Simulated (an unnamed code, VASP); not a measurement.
# Cross-check of Mo2N between VASP and the unnamed code, part 2 of 2

Aim: how closely do two programs agree when they are given the same cell, functional and k mesh? The cell is taken from a series of runs on this material, whose earlier steps may have relaxed, scaled, displaced or heated it; both programs get it as it stands.

VASP 6.6.1 and the unnamed code.

So far: The structure; VASP: zone-centre phonons, PBE.

## (3) the unnamed code: zone-centre phonons, PBE

Level of this step: the unnamed code beside VASP: Kohn-Sham DFT, plane waves, PBE (unnamed code).

The unnamed code runs on its PAW soft_1 files.

The same cell, functional, mesh and smearing now go to the unnamed code, which takes its cutoff from its data sets.

Contents of input.yaml:

```yaml
crystal:
  lattice:
    - [2.7451225334, 0.0, 0.0]
    - [-1.3725612667, 2.4258631126, 0.0]
    - [0.0, 0.0, 28.6]
  atoms:
    - { symbol: "N", position: [0.0, 0.0, 0.3496503497] }
    - { symbol: Mo, position: [0.3304968076, 0.6609936153, 0.3991704963] }
    - { symbol: Mo, position: [0.6695031924, 0.3390063847, 0.300130203] }
  periodic: [true, true, false]
kpoints:
  mp_grid: { grid: [18, 18, 1] }
hamiltonian:
  xc: pbe
  pseudopotentials: { kind: paw, paw: { folder: soft_1 } }
scf:
  occupations: { method: methfessel_paxton, width: 0.2 }
output:
  eigenvalues: true
phonons:
  method: dfpt
```

The run is started by

```console
$ dft run input.yaml --threads 4 --pin off --max-ram 16384MiB --backend cpu --events-out ev --progress --plain --runs-dir out
```

Numbers of over 12 decimals in the logs are rounded to 6 here.

The log of the run:

```text
Warning: crystal.symmetry: narrowed to the stabiliser of the run's FFT grids — unitary ops 4 → 2. A phonons.method: dfpt run fills in the rows of the dynamical matrix that it does not solve by its symmetry operations, which is exact only for operations that map its FFT grids onto themselves: filled in by any other, the frequencies could depend on the order in which like atoms are typed, or, by more than the grids' own error, on where the crystal sits among the grids' points. Excluded: 2 operations. The run can therefore solve more perturbations, solve them on more k-points, or both, and cost more. [rest of the remark cut]
Engine: dft, aarch64-unknown-linux-gnu
Pseudopotentials: kind: paw
Pseudopotential: N, paw, valence charge 5, recommended cutoff 420 eV (normal), soft_1/N.paw
Pseudopotential: Mo, paw, valence charge 14, recommended cutoff 420 eV (normal), soft_1/Mo.paw
Functional definition: PBE
  parameter kappa = 0.804
  parameter beta = 0.066725
  exchange = pbe_x(kappa = kappa, mu = beta*pi^2/3)
  correlation = pbe_c(beta = beta)
Crystal: 3 atoms, lattice volume = 190.456 Å³
Basis set: ecut = 420 eV, 3735 PW (Γ), exchange–correlation on 40×40×384 points (8 copies of the dense FFT grid, shifted against one another)
Bands: 21, of which v1, the nominal top of the filled ones, is band 17 counted from 1 (16 counted from 0)
Symmetry: 4 space group operations
k-points: 91 of 324 (irreducible under 2 space group operations, time reversal used)
Non-local potential: N, projectors of the file, l = 0: 2, l = 1: 2, l = 2: 1
Non-local potential: Mo, projectors of the file, l = 0: 3, l = 1: 2, l = 2: 2, l = 3: 1
PAW form: soft (Blöchl's): semilocal exchange-correlation on the pseudo side does not see the compensation charge
PAW one-centre angular grid: N, 110 points (default); XC on 64 Gauss nodes
PAW one-centre angular grid: Mo, 590 points (default); XC on 64 Gauss nodes
Initial density: superposition of atomic densities (neutral atoms: chi_scale 0, normalization atom)
Initial wavefunctions: pseudopotential atomic-orbital guess
Functional: x = pbe(κ = 0.804, μ = 0.219515), c = pbe(β = 0.066725)
SCF iter   1: F=—  HF=-10297.522271 eV  |F-HF|=—  |Δ(HF+E_count)|=         —  Δρ=7.77e-2  dr2=1.57e1  ethr=3.10e-3  ⟨swp⟩=11.5  Hψ=15607  notcnv=0
preconditioner: auto → LDOS  [metal: Δε(μ)=0.018 eV  Ē_g=8.042 eV  σ=0.200 eV  W_gap=0.07  n_scr=18 (ndim 8)  ℏωp=11.1 eV  f_vac=0.732  D(μ)=2.48/eV (n_scr^D=12)  β→1.0]
SCF iter   2: F=—  HF=-10294.385024 eV  |F-HF|=—  |Δ(HF+E_count)|=    3.14e0  S|Δr|=    0.00e0  Δρ=3.96e-2  dr2=2.45e0  ethr=3.10e-3  ⟨swp⟩=11.5  Hψ=24871  notcnv=0
automatic band count: the SCF goes on with 25 bands, as 21 were too few: they end inside the smearing window of the response
SCF iter   3: F=—  HF=-10293.913094 eV  |F-HF|=—  |Δ(HF+E_count)|=   4.72e-1  S|Δr|=    0.00e0  Δρ=8.35e-3  dr2=1.53e-1  ethr=3.10e-3  ⟨swp⟩=3.7  Hψ=6599  notcnv=0  defer=149
SCF iter   4: F=—  HF=-10293.883028 eV  |F-HF|=—  |Δ(HF+E_count)|=   3.01e-2  S|Δr|=    0.00e0  Δρ=1.50e-3  dr2=9.15e-3  ethr=4.64e-4  ⟨swp⟩=3.7  Hψ=5016  notcnv=0  defer=149
SCF iter   5: F=—  HF=-10293.882820 eV  |F-HF|=—  |Δ(HF+E_count)|=   2.08e-4  S|Δr|=    0.00e0  Δρ=5.36e-4  dr2=7.82e-4  ethr=2.77e-5  ⟨swp⟩=3.7  Hψ=4676  notcnv=0  defer=149
SCF iter   6: F=—  HF=-10293.882860 eV  |F-HF|=—  |Δ(HF+E_count)|=   4.00e-5  S|Δr|=    0.00e0  Δρ=1.69e-4  dr2=9.58e-5  ethr=2.37e-6  ⟨swp⟩=4.2  Hψ=5180  notcnv=0  defer=149
SCF iter   7: F=—  HF=-10293.882903 eV  |F-HF|=—  |Δ(HF+E_count)|=   4.35e-5  S|Δr|=    0.00e0  Δρ=4.42e-5  dr2=1.32e-5  ethr=2.90e-7  ⟨swp⟩=3.6  Hψ=4285  notcnv=0  defer=149
SCF iter   8: F=—  HF=-10293.882908 eV  |F-HF|=—  |Δ(HF+E_count)|=   4.51e-6  S|Δr|=    0.00e0  Δρ=1.19e-5  dr2=9.89e-7  ethr=4.00e-8  ⟨swp⟩=3.1  Hψ=3526  notcnv=0  defer=149
SCF iter   9: F=—  HF=-10293.883077 eV  |F-HF|=—  |Δ(HF+E_count)|=   1.69e-4  S|Δr|=    0.00e0  Δρ=4.52e-6  dr2=4.59e-8  ethr=3.00e-9  ⟨swp⟩=3.8  Hψ=4608  notcnv=0  defer=149
SCF iter  10: F=—  HF=-10293.883077 eV  |F-HF|=—  |Δ(HF+E_count)|=   2.48e-8  S|Δr|=    0.00e0  Δρ=1.04e-6  dr2=1.43e-9  ethr=1.39e-10  ⟨swp⟩=3.8  Hψ=4883  notcnv=0  defer=149
SCF iter  11: F=—  HF=-10293.883077 eV  |F-HF|=—  |Δ(HF+E_count)|=   1.03e-8  S|Δr|=    0.00e0  Δρ=2.39e-7  dr2=8.32e-11  ethr=4.32e-12  ⟨swp⟩=4.0  Hψ=5374  notcnv=0  defer=149
SCF iter  12: F=-10293.883077 eV  HF=-10293.883077 eV  |F-HF|=4.37e-11  |Δ(HF+E_count)|=  2.44e-10  S|Δr|=    0.00e0  Δρ=4.13e-8  dr2=2.75e-12  ethr=1.00e-12  ⟨swp⟩=24.9  Hψ=21397  notcnv=0
SCF 1 converged in 12 iterations: F = -10293.883077 eV  dr2 = 2.75e-12
  greatest PAW one-centre occupation: 0.999 electrons in one spin orbital (limit 2), on the Mo atom at site 2 (counted from 0), in its partial waves of l = 0
DFPT response loops at Γ: preconditioner auto → none (partly filled bands, converged f_vac=0.736); β = 0.50; Broyden in place of MSR1
SCF converged after 12 iterations
Stability not checked: this state was not tested for a lower state beside it, because cold or Methfessel-Paxton smearing, or corrected tetrahedra, fill the levels in a way that the test cannot read (fill_not_monotonic; see scf.lower_state_search)
Free energy (F): -10293.883077 eV
Harris-Foulkes:  -10293.883077 eV  (|F-HF|=4.37e-11)
Internal energy: -10293.882642 eV  (E = F + TS)
E sigma→0 (E₀):  -10293.882969 eV
Entropy (-TS):   -0.000435 eV (-0.145 meV/atom)
Fermi energy:    -5.088613 eV
--- Per-component energies (eV) ---
  E_band       = -926.853491
  E_kinetic    = 971.983244
  E_local      = -83981.567946  (includes V_loc(G=0)·N_el)
  E_nonlocal   = 333.172705
  E_hartree    = 41300.426165
  E_xc         = -409.641542
  E_vxc        = -511.789326  (∫ρ·V_xc dr)
  E_paw        = -6551.713930  (= ΣΔE_a)
  E_vpaw       = -339.505244  (= ΣTr[D̂ρ^β])
  E_aug_tail   = 0.000991  (compensation charges beyond the density's cutoff)
  E_ewald      = 38043.457671
  E_smearing   = -0.000435  (= −TS)
  E_closure    = -0.000000  (closes the sum)
  Σ components = -10293.883077   (vs F -10293.883077, Δ=0.00e0)
--- Band table (eV; the first three rows and the last of 91) ---
  k-point 0: bands = [... 13 lower, -6.4710, -6.0951, -6.0774, -6.0589, -5.6303, -4.8234, -4.4821, -4.0533, ... 4 higher]
  k-point 1: bands = [... 13 lower, -6.7321, -6.0559, -6.0261, -5.9584, -5.7105, -4.9176, -4.5541, -3.8554, ... 4 higher]
  k-point 2: bands = [... 13 lower, -7.1753, -6.2828, -6.0259, -5.6616, -5.6078, -4.9361, -4.6259, -3.7039, ... 4 higher]
  k-point 90: bands = [... 13 lower, -7.0070, -6.6004, -6.2476, -5.0517, -3.8495, -3.4698, -2.3261, -2.1061, ... 4 higher]
  ° read free of the cell's end (the report's vacuum.weakly_bound_levels)
--- Phonons (Γ-DFPT): 9 representative perturbations + reference, on 91 of 324 k-points (Σ response iterations 49) ---
  ASR residual: 6.115e-5 → 0.000e0 eV/Å²; symmetrization residual: 1.313e-5 eV/Å²
  The last average, over the group as it would stand without the narrowing to the FFT grids, took up to 1.911e-6 eV/Å² of the zone centre's force constants
  ASR residual per site (eV/Å²): 4.86e-5 6.11e-5 6.06e-5
  Γ frequencies (cm⁻¹): 0.00 0.00 0.00 117.08 127.25 192.07 290.41 291.23 577.31
  non-analytic LO–TO correction: not included (Born effective charges unavailable; polar crystals: no LO–TO splitting at Γ)
```

Elapsed: 2.1 min, on 4 threads of Arm Neoverse V1, shared host; peak memory 1.2 GiB.

Reading the cycles: dr2 is the Hartree energy of the density residual (eV), the measure of convergence; HF is the Harris–Foulkes estimate of the energy, which meets the free energy F at convergence.

## (4) Side by side

Known differences besides the potentials themselves: the unnamed code cuts the interaction across the vacuum, VASP repeats the sheet without a dipole correction; the cutoff is 420 eV in the unnamed code and 600 eV in VASP. Total energies have different zeros and are not compared.

Compared:

```
             quantity  unnamed  VASP  difference
optical mode 1 (cm⁻¹)   117.1  117.5     -0.32 %
optical mode 2 (cm⁻¹)   127.2  127.1     +0.10 %
optical mode 3 (cm⁻¹)   192.1  192.8     -0.37 %
optical mode 4 (cm⁻¹)   290.4  292.1     -0.58 %
optical mode 5 (cm⁻¹)   291.2  292.4     -0.41 %
optical mode 6 (cm⁻¹)   577.3  579.1     -0.30 %
```

Modes are paired by rising frequency, not by their patterns, so a pair may set unlike modes beside each other; they are those without the splitting of longitudinal modes. Where the cell holds vacuum, a pressure given here is an average over it and none of the material.

## (5) Outcome

```
r.m.s. difference of the optical zone-centre modes, each program's sorted by frequency (zone-centre phonons, PBE) : 1.2 cm⁻¹
difference in optical mode 4 (zone-centre phonons, PBE)                                                           : -0.6 %
```

What this shows: The r.m.s. difference of the optical zone-centre modes, each program's sorted by frequency is 1.2 cm⁻¹ (zone-centre phonons, PBE). Among the rows given in per cent, the largest difference of the zone-centre phonons, PBE pair is in optical mode 4, -0.6 %. Such differences can come from data sets, numerical settings and the points named under the comparisons, not from the functional's error against experiment.

[Lines on the potential files, build, host, timing and source positions are cut from VASP's logs without a mark.]

[Logs are printed without paths, hosts, clocks, repeated set-up lines and the standing remarks that a program may print on its own settings, such as how far it seeks lower states.]

[Hosts, paths, dates, database ids (printed as entryN), source tags and the programs' standing remarks are cut or masked in the printed files.]

[VASP runs that did not converge can be left out without a line of their own.]
